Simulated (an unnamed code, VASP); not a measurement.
# HfO2 in two plane-wave programs

Aim: how closely do two programs agree when they are given the same cell, functional and k mesh? Of the first pair: The structure shown is the start of the unnamed-code relaxation below; VASP solves that cell, so the two are compared at the walk's first step.

Calculated with the unnamed code; plane waves, with VASP 6.6.1 beside it; PBE.

## 1. The starting structure

The cell holds 33 atoms: 11 Hf and 22 O. Its edges and angles: a = 7.539 Å, b = 7.539 Å, c = 7.539 Å, α = 90.0°, β = 90.0°, γ = 90.0°.

## 2. The unnamed code: relaxation, PBE

The unnamed code runs on its PAW soft_1 files.

The two programs are compared at the cell with which this relaxation starts, whose forces are those of its first step.

File input.yaml:

```yaml
crystal:
  lattice:
    - [7.5387693711, 0.0, 0.0]
    - [0.0, 7.5387693711, 0.0]
    - [0.0, 0.0, 7.5387693711]
  atoms:
    - { symbol: Hf, position: [0.957949, 0.796255, 0.041051] }
    - { symbol: Hf, position: [0.327293, 0.382961, 0.056696] }
    - { symbol: Hf, position: [0.782089, 0.436763, 0.045304] }
    - { symbol: Hf, position: [0.049573, 0.229545, 0.339332] }
    - { symbol: Hf, position: [0.426051, 0.309526, 0.505466] }
    - { symbol: Hf, position: [0.368991, 0.720912, 0.529288] }
    - { symbol: Hf, position: [0.419639, 0.823346, 0.031099] }
    - { symbol: Hf, position: [0.695526, 0.994713, 0.765247] }
    - { symbol: Hf, position: [0.676929, 0.018533, 0.30533] }
    - { symbol: Hf, position: [0.114066, 0.190877, 0.781822] }
    - { symbol: Hf, position: [0.856691, 0.596869, 0.54635] }
    - { symbol: O, position: [0.533467, 0.55895, 0.060478] }
    - { symbol: O, position: [0.220975, 0.119465, 0.532761] }
    - { symbol: O, position: [0.469999, 0.830222, 0.757613] }
    - { symbol: O, position: [0.958792, 0.97874, 0.833245] }
    - { symbol: O, position: [0.290736, 0.067111, 0.963268] }
    - { symbol: O, position: [0.871995, 0.618177, 0.241024] }
    - { symbol: O, position: [0.616869, 0.135821, 0.54964] }
    - { symbol: O, position: [0.054138, 0.322414, 0.03202] }
    - { symbol: O, position: [0.451462, 0.846275, 0.305677] }
    - { symbol: O, position: [0.979014, 0.986631, 0.236743] }
    - { symbol: O, position: [0.453935, 0.204934, 0.240655] }
    - { symbol: O, position: [0.79239, 0.268401, 0.260722] }
    - { symbol: O, position: [0.843916, 0.622556, 0.848857] }
    - { symbol: O, position: [0.961444, 0.334984, 0.589425] }
    - { symbol: O, position: [0.323115, 0.372417, 0.764003] }
    - { symbol: O, position: [0.199248, 0.667123, 0.035709] }
    - { symbol: O, position: [0.686181, 0.242108, 0.886155] }
    - { symbol: O, position: [0.241938, 0.43256, 0.339679] }
    - { symbol: O, position: [0.576447, 0.536311, 0.516229] }
    - { symbol: O, position: [0.112076, 0.689106, 0.578142] }
    - { symbol: O, position: [0.684456, 0.910438, 0.042589] }
    - { symbol: O, position: [0.761886, 0.853388, 0.526552] }
  symmetry: { detect: false }
kpoints:
  mp_grid: { grid: [2, 2, 2] }
scf:
  occupations: { method: fermi_dirac, width: 0.05 }
hamiltonian:
  xc: pbe
  pseudopotentials: { kind: paw, paw: { folder: soft_1 } }
output:
  forces: true
  stress: true
relax:
  f_tol: 0.04
  max_steps: 150
  escape_saddle: false
  cell: { stress_tol: 0.4, fix: [] }
```

Started as:

```console
> dft run input.yaml --threads 4 --pin off --max-ram 16384MiB --backend cpu --events-out ev --progress --plain --runs-dir out
```

Numbers of over 12 decimals in the logs are rounded to 6 here.

What it wrote:

```text
Engine: dft, aarch64-unknown-linux-gnu
Pseudopotentials: kind: paw
Pseudopotential: Hf, paw, valence charge 26, recommended cutoff 420 eV (normal), soft_1/Hf.paw
Pseudopotential: O, paw, valence charge 6, recommended cutoff 420 eV (normal), soft_1/O.paw
Functional definition: PBE
  parameter kappa = 0.804
  parameter beta = 0.066725
  exchange = pbe_x(kappa = kappa, mu = beta*pi^2/3)
  correlation = pbe_c(beta = beta)
Crystal: 33 atoms, lattice volume = 428.451 Å³
Basis set: ecut = 420 eV, 8385 PW (Γ), exchange–correlation on 108×108×108 points (8 copies of the dense FFT grid, shifted against one another)
Bands: 251, of which v1, the nominal top of the filled ones, is band 209 counted from 1 (208 counted from 0)
Symmetry: 1 space group operations
k-points: 8
Non-local potential: Hf, projectors of the file, l = 0: 3, l = 1: 2, l = 2: 2, l = 3: 3
Non-local potential: O, projectors of the file, l = 0: 2, l = 1: 2, l = 2: 1
PAW form: soft (Blöchl's): semilocal exchange-correlation on the pseudo side does not see the compensation charge
PAW one-centre angular grid: Hf, 590 points (default); XC on 64 Gauss nodes
PAW one-centre angular grid: O, 110 points (default); XC on 64 Gauss nodes
Initial density: superposition of atomic densities (chi_scale 0.1, normalization cell, long waves kept (reshape's long-wave potential 0.07 eV rms))
Initial wavefunctions: pseudopotential atomic-orbital guess
Functional: x = pbe(κ = 0.804, μ = 0.219515), c = pbe(β = 0.066725)
SCF iter   1: F=—  HF=-185488.507331 eV  |F-HF|=—  |Δ(HF+E_count)|=         —  Δρ=8.74e-2  dr2=3.00e1  ethr=3.10e-3  ⟨swp⟩=5.6  Hψ=6046  notcnv=0  defer=123
preconditioner: auto → Resta (q_TF=auto, 2.717 Å⁻¹)  ε∞=4.7  [insulator: Δε(μ)=2.433 eV  Ē_g=18.680 eV  σ=0.050 eV  W_gap=1.00  n_scr=146 (ndim 8)  ℏωp=35.7 eV  f_vac=0.034  D(μ)=0.00/eV (n_scr^D=0)  ε∞_Penn≈4.7]
SCF iter   2: F=—  HF=-185481.918579 eV  |F-HF|=—  |Δ(HF+E_count)|=    6.59e0  Δρ=4.11e-2  dr2=7.26e0  ethr=3.10e-3  ⟨swp⟩=2.2  Hψ=3959  notcnv=0  defer=289
SCF iter   3: F=—  HF=-185480.091144 eV  |F-HF|=—  |Δ(HF+E_count)|=    1.83e0  Δρ=2.32e-2  dr2=2.21e0  ethr=1.74e-3  ⟨swp⟩=2.1  Hψ=3017  notcnv=0  defer=289
SCF iter   4: F=—  HF=-185479.708321 eV  |F-HF|=—  |Δ(HF+E_count)|=   3.83e-1  Δρ=7.42e-3  dr2=1.67e-1  ethr=5.28e-4  ⟨swp⟩=2.0  Hψ=4028  notcnv=0  defer=292
SCF iter   5: F=—  HF=-185479.824425 eV  |F-HF|=—  |Δ(HF+E_count)|=   1.16e-1  Δρ=5.16e-3  dr2=1.03e-1  ethr=3.98e-5  ⟨swp⟩=2.0  Hψ=3080  notcnv=0  defer=292
SCF iter   6: F=—  HF=-185479.802665 eV  |F-HF|=—  |Δ(HF+E_count)|=   2.18e-2  Δρ=1.07e-3  dr2=5.10e-3  ethr=2.46e-5  ⟨swp⟩=2.0  Hψ=3075  notcnv=0  defer=292
SCF iter   7: F=—  HF=-185479.806982 eV  |F-HF|=—  |Δ(HF+E_count)|=   4.32e-3  Δρ=5.32e-4  dr2=1.25e-3  ethr=1.22e-6  ⟨swp⟩=2.0  Hψ=3533  notcnv=0  defer=292
SCF iter   8: F=—  HF=-185479.808083 eV  |F-HF|=—  |Δ(HF+E_count)|=   1.10e-3  Δρ=4.01e-4  dr2=6.92e-4  ethr=2.98e-7  ⟨swp⟩=2.0  Hψ=3380  notcnv=0  defer=292
SCF iter   9: F=—  HF=-185479.808165 eV  |F-HF|=—  |Δ(HF+E_count)|=   8.22e-5  Δρ=9.74e-5  dr2=4.76e-5  ethr=1.65e-7  ⟨swp⟩=2.0  Hψ=2894  notcnv=0  defer=292
SCF iter  10: F=—  HF=-185479.808781 eV  |F-HF|=—  |Δ(HF+E_count)|=   6.16e-4  Δρ=7.64e-5  dr2=2.21e-5  ethr=1.14e-8  ⟨swp⟩=2.0  Hψ=3611  notcnv=0  defer=292
SCF iter  11: F=—  HF=-185479.808782 eV  |F-HF|=—  |Δ(HF+E_count)|=   8.18e-7  Δρ=1.73e-5  dr2=1.32e-6  ethr=5.30e-9  ⟨swp⟩=2.0  Hψ=3300  notcnv=0  defer=292
SCF iter  12: F=—  HF=-185479.808783 eV  |F-HF|=—  |Δ(HF+E_count)|=   1.41e-6  Δρ=1.16e-5  dr2=5.02e-7  ethr=3.16e-10  ⟨swp⟩=2.0  Hψ=3388  notcnv=0  defer=292
SCF iter  13: F=-185479.808783 eV  HF=-185479.808783 eV  |F-HF|=1.02e-8  |Δ(HF+E_count)|=   3.20e-8  Δρ=4.03e-6  dr2=6.67e-8  ethr=2.39e-11  ⟨swp⟩=3.9  Hψ=9009  notcnv=0
SCF 1 converged in 13 iterations: F = -185479.808783 eV  dr2 = 6.67e-8
  greatest PAW one-centre occupation: 0.999 electrons in one spin orbital (limit 2), on the Hf atom at site 10 (counted from 0), in its partial waves of l = 0
relax step   1: F+E_penalty+E_count = -185479.80878302 eV  Δ(F+E_penalty+E_count) = +0.000e0 eV  max|allowed force component| = 1.720e0 eV/Å  Δτ_max = 0.0000 Å  P = -2.196 GPa  Ω = 428.451 Å³  (13 SCF iters, dr2 threshold 1.00e-7 eV, accepted)
[...]
relax step  28: F+E_penalty+E_count = -185483.39574806 eV  Δ(F+E_penalty+E_count) = -1.174e-2 eV  max|allowed force component| = 3.836e-2 eV/Å  Δτ_max = 0.0224 Å  P = +0.024 GPa  Ω = 424.787 Å³  energy of the carried Pulay correction = -1.505e-3 eV  (7 SCF iters, dr2 threshold 3.30e-6 eV, accepted)
[...]
relax step  29: F+E_penalty+E_count = -185483.39800694 eV  Δ(F+E_penalty+E_count) = -2.259e-3 eV  max|allowed force component| = 3.779e-2 eV/Å  Δτ_max = 0.0000 Å  P = +0.034 GPa  Ω = 424.787 Å³  stress off target by 6.41e-2 GPa  SCF on the basis re-selected at this cell (its energy is not comparable with the rows above)  (5 SCF iters)
basis re-selected at this cell: Δ(F+E_penalty+E_count) = -2.259e-3 eV, ΔP = +0.009 GPa vs the last step (what re-selecting the basis moved, of the pressure what is left beyond the Pulay correction that the steps carried, after the strain that the cell walked since its last selection, with what the two solves' SCF thresholds leave and, on support functions, any second-order correction that the steps lacked; it is no measure of the basis error at this ecutwfc). The dense FFT grid was sized anew with the basis: this SCF ran on 54×54×48 points, the steps before it on 54×54×50, so part of this shift can come from that change (see relax.cell in the input reference). [rest of the remark cut]
SCF converged after 5 iterations
Free energy (F): -185483.398007 eV
Harris-Foulkes:  -185483.398007 eV  (|F-HF|=7.36e-9)
Internal energy: -185483.398007 eV  (E = F + TS)
E sigma→0 (E₀):  -185483.398007 eV
Fermi energy:    13.078837 eV
--- Per-component energies (eV) ---
  E_band       = -1275.384901
  E_kinetic    = 8155.976562
  E_local      = -87795.636507  (includes V_loc(G=0)·N_el)
  E_nonlocal   = 1852.894700
  E_hartree    = 41480.857519
  E_xc         = -4500.388642
  E_vxc        = -4803.947175  (∫ρ·V_xc dr)
  E_paw        = -88277.171332  (= ΣΔE_a)
  E_vpaw       = -1646.414757  (= ΣTr[D̂ρ^β])
  E_aug_tail   = 0.017551  (compensation charges beyond the density's cutoff)
  E_ewald      = -56399.947857
  E_smearing   = -0.000000  (= −TS)
  E_closure    = 0.000000  (closes the sum)
  Σ components = -185483.398007   (vs F -185483.398007, Δ=0.00e0)
--- Forces (eV/Å), atoms counted from 1 ---
  atom   1  Hf     0.00330417     0.02617718    -0.01631564
  atom   2  Hf    -0.00360785    -0.01107586    -0.00457150
  atom   3  Hf     0.00797935    -0.00460430    -0.00571254
  atom   4  Hf     0.00254459    -0.00163287     0.03345492
  atom   5  Hf     0.03779280     0.03606459     0.00267704
  atom   6  Hf    -0.01919721    -0.01681088    -0.00064988
  atom   7  Hf     0.01987264     0.00378896     0.00110099
  atom   8  Hf     0.00114474    -0.02251839    -0.02115984
  atom   9  Hf    -0.00727895    -0.01174658     0.02123288
  atom  10  Hf    -0.00078778    -0.00818754    -0.03059391
  atom  11  Hf    -0.00794049    -0.00040450    -0.00032484
  atom  12  O     -0.00424715    -0.02858554    -0.00201547
  atom  13  O     -0.00132740    -0.00977988    -0.00885931
  atom  14  O      0.00458736     0.01914495     0.01247518
  atom  15  O     -0.00477948    -0.00205342     0.00453624
  atom  16  O     -0.01752756    -0.01935453     0.00987080
  atom  17  O      0.00857693    -0.00167369    -0.02455589
  atom  18  O     -0.01718396     0.00688787     0.00305524
  atom  19  O     -0.00820908     0.01539712     0.00411194
  atom  20  O      0.00542547     0.01869423    -0.00503373
  atom  21  O     -0.00577462    -0.00670830     0.00292490
  atom  22  O      0.00591358     0.02523675     0.00060232
  atom  23  O     -0.00163722     0.01026284    -0.01699843
  atom  24  O      0.00236846    -0.00089578     0.02483596
  atom  25  O      0.00415468     0.00232537    -0.00523278
  atom  26  O     -0.00003379    -0.00465306     0.00469172
  atom  27  O      0.00174899    -0.00247242     0.00268188
  atom  28  O     -0.00537900     0.01148543     0.01568890
  atom  29  O     -0.00927651     0.00017120    -0.00526771
  atom  30  O     -0.01799745    -0.03204090     0.00396496
  atom  31  O      0.01504005     0.00019201     0.00058486
  atom  32  O      0.01572377    -0.01130366    -0.00591872
  atom  33  O     -0.00400074     0.02065024     0.00472611
  max |Σ_I F_I| component: 2.34e-5 eV/Å
--- Stress (GPa, compression-positive) ---
        0.031455      -0.031373       0.005507
       -0.031373       0.020292      -0.008113
        0.005507      -0.008113       0.049970
  P = ⅓ Tr σ = 0.0339 GPa (0.339 kbar)
--- Relaxed structure (27 steps of the walk, 24 accepted, 2 SCFs on fresh bases) ---
  F+E_penalty+E_count = -185483.39800694 eV   max|allowed force component| = 3.779e-2 eV/Å   (the final SCF, on the basis selected at the relaxed cell)
  cell:  # Å, volume = 424.7872 Å³
    - [7.907366, 0.542644, -0.023121]
    - [0.542644, 7.534031, 0.042911]
    - [-0.023121, 0.042911, 7.166123]
  atoms:
    - { symbol: Hf, position: [0.992538, 0.799005, 0.043167] }
    - { symbol: Hf, position: [0.336383, 0.380691, 0.052844] }
    - { symbol: Hf, position: [0.791179, 0.462060, 0.051974] }
    - { symbol: Hf, position: [0.042249, 0.205972, 0.332341] }
    - { symbol: Hf, position: [0.380346, 0.387855, 0.552517] }
    - { symbol: Hf, position: [0.359400, 0.826028, 0.543111] }
    - { symbol: Hf, position: [0.415472, 0.818374, 0.042920] }
    - { symbol: Hf, position: [0.673748, 1.041138, 0.796270] }
    - { symbol: Hf, position: [0.680300, 0.034640, 0.296652] }
    - { symbol: Hf, position: [0.054122, 0.176139, 0.799863] }
    - { symbol: Hf, position: [0.925519, 0.641301, 0.552070] }
    - { symbol: O, position: [0.534974, 0.544372, 0.034753] }
    - { symbol: O, position: [0.172104, 0.053916, 0.554347] }
    - { symbol: O, position: [0.469897, 0.885821, 0.778756] }
    - { symbol: O, position: [0.928386, 0.949411, 0.799193] }
    - { symbol: O, position: [0.187916, -0.024786, 0.987460] }
    - { symbol: O, position: [0.906427, 0.606604, 0.255777] }
    - { symbol: O, position: [0.564453, 0.176353, 0.554082] }
    - { symbol: O, position: [0.063798, 0.309877, 0.059689] }
    - { symbol: O, position: [0.443042, 0.911779, 0.301758] }
    - { symbol: O, position: [0.950779, 0.968995, 0.266715] }
    - { symbol: O, position: [0.520795, 0.161807, 0.042379] }
    - { symbol: O, position: [0.780099, 0.274852, 0.267723] }
    - { symbol: O, position: [0.902849, 0.608494, 0.850002] }
    - { symbol: O, position: [0.979587, 0.361537, 0.560509] }
    - { symbol: O, position: [0.273404, 0.327378, 0.790585] }
    - { symbol: O, position: [0.228394, 0.649021, 0.077944] }
    - { symbol: O, position: [0.794423, 0.264243, 0.852670] }
    - { symbol: O, position: [0.279173, 0.316883, 0.317741] }
    - { symbol: O, position: [0.510875, 0.583880, 0.533280] }
    - { symbol: O, position: [0.173976, 0.663116, 0.554962] }
    - { symbol: O, position: [0.703310, 0.867897, 0.054658] }
    - { symbol: O, position: [0.739358, 0.863780, 0.529459] }
```

Elapsed: 9.1 min, on 4 threads of Arm Neoverse V2, shared host; peak memory 2.3 GiB.

Reading the cycles: dr2 is the Hartree energy of the density residual (eV), the measure of convergence; HF is the Harris–Foulkes estimate of the energy, which meets the free energy F at convergence.

## 3. VASP: single point, PBE, start cell, pair 1

The same cell, functional, mesh and smearing now go to VASP, with its own data sets.

Lines of VASP's logs that name or quote its potential files are left out.

File INCAR:

```
SYSTEM = HfO2
PREC = Accurate
ENCUT = 520
EDIFF = 1E-06
NELM = 120
ISMEAR = -1
SIGMA = 0.05
LREAL = Auto
ALGO = Normal
GGA = PE
NBANDS = 144
LASPH = .TRUE.
LORBIT = 11
LWAVE = .FALSE.
LCHARG = .FALSE.
ISIF = 2
GGA_COMPAT = .FALSE.
EFERMI = MIDGAP
KPAR = 4
```

File POSCAR:

```
HfO2
1.0
    7.5387690000      0.0000000000      0.0000000000
    0.0000000000      7.5387690000      0.0000000000
    0.0000000000      0.0000000000      7.5387690000
Hf O
11 22
Direct
    0.9579491028      0.7962550650      0.0410509992
    0.3272929572      0.3829610643      0.0566959937
    0.7820890917      0.4367630843      0.0453039482
    0.0495729475      0.2295450358      0.3393320581
    0.4260509906      0.3095259982      0.5054660781
    0.3689910117      0.7209119950      0.5292880044
    0.4196390684      0.8233460927      0.0310989765
    0.6955260202      0.9947130626      0.7652470848
    0.6769290848      0.0185329992      0.3053299551
    0.1140659702      0.1908770517      0.7818220720
    0.8566910592      0.5968690644      0.5463500739
    0.5334670687      0.5589500089      0.0604780436
    0.2209750690      0.1194649949      0.5327609852
    0.4699990144      0.8302220164      0.7576130798
    0.9587920787      0.9787400304      0.8332450563
    0.2907360605      0.0671109567      0.9632680083
    0.8719950167      0.6181770525      0.2410239656
    0.6168690140      0.1358209809      0.5496400009
    0.0541380164      0.3224140440      0.0320199491
    0.4514620358      0.8462750351      0.3056769613
    0.9790140804      0.9866311065      0.2367430279
    0.4539349859      0.2049339886      0.2406550725
    0.7923899777      0.2684009816      0.2607220091
    0.8439160293      0.6225560168      0.8488570216
    0.9614441031      0.3349840007      0.5894250109
    0.3231149542      0.3724170352      0.7640029824
    0.1992480470      0.6671229746      0.0357090130
    0.6861809932      0.2421079622      0.8861550208
    0.2419380405      0.4325600108      0.3396790643
    0.5764470300      0.5363110343      0.5162289758
    0.1120759901      0.6891060066      0.5781420017
    0.6844560432      0.9104380304      0.0425890487
    0.7618860586      0.8533880001      0.5265520140
```

File KPOINTS:

```
Automatic mesh
0
Gamma
2 2 2
0 0 0
```

PAW data sets: Hf_pv and O (PBE family, release 64).

Started as:

```console
> mpirun -np 4 vasp_std
```

What it wrote:

```text
[banner, memory and clock lines left out]
running    4 mpi-ranks, on    1 nodes
[...]
LDA part: xc-table for (Slater+PW92), standard interpolation
 POSCAR, INCAR and KPOINTS ok, starting setup
[...]
entering main loop
       N       E                     dE             d eps       ncg     rms          rms(c)
DAV:   1     0.171957939675E+04    0.17196E+04   -0.13622E+05  2304   0.165E+03
DAV:   2    -0.251130480871E+03   -0.19707E+04   -0.19047E+04  2808   0.437E+02
DAV:   3    -0.386543713485E+03   -0.13541E+03   -0.13463E+03  2560   0.104E+02
DAV:   4    -0.389673774520E+03   -0.31301E+01   -0.31155E+01  2728   0.163E+01
[...]
DAV:  14    -0.327506388271E+03   -0.73948E-04   -0.12507E-04  2704   0.393E-02    0.403E-02
DAV:  15    -0.327506404186E+03   -0.15915E-04   -0.43008E-05  3224   0.211E-02    0.466E-02
DAV:  16    -0.327506404889E+03   -0.70299E-06   -0.83374E-06  2824   0.101E-02
   1 F= -.32750640E+03 E0= -.32750640E+03  d E =-.128812E-13
```

From OUTCAR (step 3):

```text
  Total       -2.2405569     -6.8395287    -28.8965458      7.3014455      2.4410626     -6.2285989
  in kB       -8.3784804    -25.5761663   -108.0575724     27.3034876      9.1282640    -23.2916168
  external PRESSURE =     -47.3374064 kB  Pullay stress =       0.0000000 kB

 POSITION                                       TOTAL-FORCE (eV/Angst)
 -----------------------------------------------------------------------------------
      7.22176      6.00278      0.30947         1.432314      0.130042      0.822049
      2.46739      2.88705      0.42742         1.314933     -0.279444      0.367944
      5.89599      3.29266      0.34154        -1.320232     -1.447428     -1.017348
      0.37372      1.73049      2.55815         0.100782     -0.048448      0.079476
      3.21190      2.33344      3.81059         0.017626     -0.620591      0.168646
      2.78174      5.43479      3.99018        -0.557077      0.633031      0.495341
      3.16356      6.20702      0.23445        -1.656483     -0.080417     -0.159255
      5.24341      7.49891      5.76902         0.292826      1.203651     -0.150384
      5.10321      0.13972      2.30181         0.623121      0.438566      0.464532
      0.85992      1.43898      5.89398         0.308179     -0.350464     -0.463939
      6.45840      4.49966      4.11881         1.362363      0.947458      0.132729
      4.02169      4.21379      0.45593        -0.498123     -0.250307     -0.130542
      1.66588      0.90062      4.01636        -0.388884     -0.255828      0.201278
      3.54321      6.25885      5.71147        -0.123924     -0.342430     -0.528807
[...]
-----------------------------------------------------------------------------------
    total drift:                                0.005920     -0.007379      0.007688

  FREE ENERGIE OF THE ION-ELECTRON SYSTEM (eV)
  ---------------------------------------------------
  free  energy   TOTEN  =      -327.5064048892 eV

  energy  without entropy=     -327.5064048892  energy(sigma->0) =     -327.50640489

[... 3 further parts left out ...]
[key lines of the parts left out:]
E-fermi :   3.8381
```

The gap is read on the k-mesh alone, so it is an upper bound where the band edges lie off the mesh. Harder data sets than Hf_pv exist (the GW ones), and pressures, volumes and forces can shift noticeably with them.

## 4. Comparison

Known differences besides the potentials themselves: the data sets hold 418 valence electrons in the unnamed code (on its PAW soft_1 files) and 242 in VASP; the cutoff is 420 eV in the unnamed code and 520 eV in VASP (PREC = Accurate, projectors in real space). Total energies have different zeros and are not compared.

Forces on 10 of the 33 atoms, those with the largest forces and the largest differences (eV/Å; atoms numbered as in POSCAR):

```tsv
atom	unnamed code x, y, z	VASP x, y, z
Hf1	1.503, 0.105, 0.831	1.432, 0.130, 0.822
Hf2	1.345, -0.319, 0.348	1.315, -0.279, 0.368
Hf3	-1.317, -1.436, -1.067	-1.320, -1.447, -1.017
Hf7	-1.720, -0.031, -0.159	-1.656, -0.080, -0.159
Hf8	0.289, 1.186, -0.110	0.293, 1.204, -0.150
Hf11	1.351, 0.872, 0.114	1.362, 0.947, 0.133
O13	-0.360, -0.435, 0.188	-0.389, -0.256, 0.201
O26	-0.041, 0.141, 0.465	-0.108, 0.036, 0.466
O29	-0.250, 0.334, -0.618	-0.214, 0.191, -0.591
O31	0.712, 0.007, -0.653	0.709, -0.035, -0.696
```

The forces differ by 48 meV/Å r.m.s., which is 9.2 % of the r.m.s. force of 0.522 eV/Å (both taken over all components).

## 5. The unnamed code: relaxation, PBE

This run makes the geometry at which the two programs are then compared. The cell compared in this pair holds 424.79 Å³, against 428.45 Å³ for the pair before.

The structure compared here is the end of the unnamed-code relaxation.

This is the run of step 2 again, met here at its other cell.

(Continued in part 2 of 2.)

[Lines on the potential files, build, host, timing and source positions are cut from VASP's logs without a mark.]

[Logs are printed without paths, hosts, clocks, repeated set-up lines and the standing remarks that a program may print on its own settings, such as how far it seeks lower states.]

[Hosts, paths, dates, database ids (printed as entryN), source tags and the programs' standing remarks are cut or masked in the printed files.]

[VASP runs that did not converge can be left out without a line of their own.]
